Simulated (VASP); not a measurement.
VASP runs on GaSe (space group P6_3/mmc) share one base input (PBE GGA, plane waves, VASP's PBE PAW potentials (set 64)) and change the settings named in each case.

INCAR:
```
SYSTEM = GaSe
PREC = Accurate
ENCUT = 300
EDIFF = 1E-6
NELM = 100
ALGO = Normal
LREAL = .FALSE.
LASPH = .TRUE.
ISMEAR = 0
SIGMA = 0.01
GGA = PE
LMAXMIX = 4
LWAVE = .FALSE.
LCHARG = .FALSE.
ISIF = 2
```

POSCAR:
```
GaSe
3.8265180
  1.0000000000   0.0000000000   0.0000000000
 -0.5000000000   0.8660251958   0.0000000000
  0.0000000000   0.0000000000   4.3804644327
Ga Se
4 4
Cartesian
 -0.0000005000   0.5773504192   0.7715750052
  0.5000005000   0.2886747766   3.6088894275
  0.5000005000   0.2886747766   2.9618072215
 -0.0000005000   0.5773504192   1.4186572112
 -0.0000005000   0.5773504192   2.6551309066
  0.5000005000   0.2886747766   1.7253335261
  0.5000005000   0.2886747766   0.4648986902
 -0.0000005000   0.5773504192   3.9155657424
```

KPOINTS:
```
kpoints
0
G
  5 5 1
0 0 0
```

POTCAR, in this order: Ga_d Se (PBE.64 set). Program: vasp_std.

```json
[
 {"change": "base run", "E(σ→0) (eV/atom)": "-3.7832", "pressure (GPa)": "-0.02"},
 {"change": "GGA removed, POTCAR Ga_d Se (LDA.64 set)", "E(σ→0) (eV/atom)": "-4.3828", "pressure (GPa)": "-4.09"},
 {"change": "GGA_COMPAT = .FALSE., LNONCOLLINEAR = .TRUE., LSORBIT = .TRUE., MAGMOM = 0.0 0.0 0.0 0.0 0.0 0.0 0.0 0.0 0.0 0.0 0.0 0.0 0.0 0.0 0.0 0.0 0.0 0.0 0.0 0.0 0.0 0.0 0.0 0.0, program vasp_ncl", "E(σ→0) (eV/atom)": "-3.7956", "pressure (GPa)": "-0.03"},
 {"change": "KPOINTS 4×4×1 Γ-centred mesh", "E(σ→0) (eV/atom)": "-3.7624", "pressure (GPa)": "0.20"}
]
```
 Energies of different potentials or functionals have different zeros.  At 300 eV the pressure can carry a Pulay error.

Left out are runs that ran out of time, are held back, or changed the cell or the kind of run, fixed moments of cells without a moment, rows past the twelfth, gaps on odd meshes, pressures of charged cells and columns that move by less than the noise.

The structure comes from a computed database's GaSe entry (P6_3/mmc). The cell was not relaxed at this level, its lattice was scaled by up to 2.5 %.
